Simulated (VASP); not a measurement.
OSZICAR of a VASP run on NbN (rock salt):

**OSZICAR**
```
       N       E                     dE             d eps       ncg     rms          rms(c)
DAV:   1     0.191311700399E+03    0.19131E+03   -0.11370E+04  6352   0.164E+03
DAV:   2    -0.113927015425E+02   -0.20270E+03   -0.19570E+03  7117   0.542E+02
DAV:   3    -0.231855985156E+02   -0.11793E+02   -0.11237E+02  8977   0.111E+02
DAV:   4    -0.238780686515E+02   -0.69247E+00   -0.69071E+00  9457   0.276E+01
DAV:   5    -0.239088963520E+02   -0.30828E-01   -0.30814E-01  9619   0.438E+00    0.132E+01
DAV:   6    -0.205817604870E+02    0.33271E+01   -0.15352E+01 10533   0.398E+01    0.460E+00
DAV:   7    -0.204656164782E+02    0.11614E+00   -0.76874E-01  8846   0.102E+01    0.287E+00
DAV:   8    -0.204572512656E+02    0.83652E-02   -0.17821E-01  8597   0.458E+00    0.893E-01
DAV:   9    -0.204526780660E+02    0.45732E-02   -0.42086E-02  8948   0.212E+00    0.460E-01
DAV:  10    -0.204527747430E+02   -0.96677E-04   -0.23741E-03  8776   0.664E-01    0.169E-01
DAV:  11    -0.204526611613E+02    0.11358E-03   -0.73681E-04  8037   0.271E-01    0.317E-02
DAV:  12    -0.204526621610E+02   -0.99976E-06   -0.36704E-05  9201   0.860E-02    0.928E-03
DAV:  13    -0.204526622204E+02   -0.59407E-07   -0.13894E-06  9979   0.140E-02    0.764E-03
DAV:  14    -0.204526626537E+02   -0.43329E-06   -0.34059E-07  7390   0.101E-02    0.160E-03
DAV:  15    -0.204526626482E+02    0.55395E-08   -0.35466E-08  3992   0.252E-03
   1 F= -.20452663E+02 E0= -.20452691E+02  d E =0.848592E-04
```

Problem. Which electronic solver shows in the log?

Solution. It is blocked Davidson (ALGO = Normal, or the opening steps of other solvers). The INCAR had ALGO = Normal.

Problem. Can the final energy be trusted as converged?

Solution. Self-consistency was reached. It stopped with EDIFF = 1E-7, NELM = 100 (PBE GGA, plane waves, VASP's PBE PAW potentials (set 64)).

The compound is NbN in the rock salt structure, the cubic δ form, which competes with hexagonal ones. This cell was strained or had an atom moved on purpose. VASP warned that the highest band is occupied, so more bands are needed.
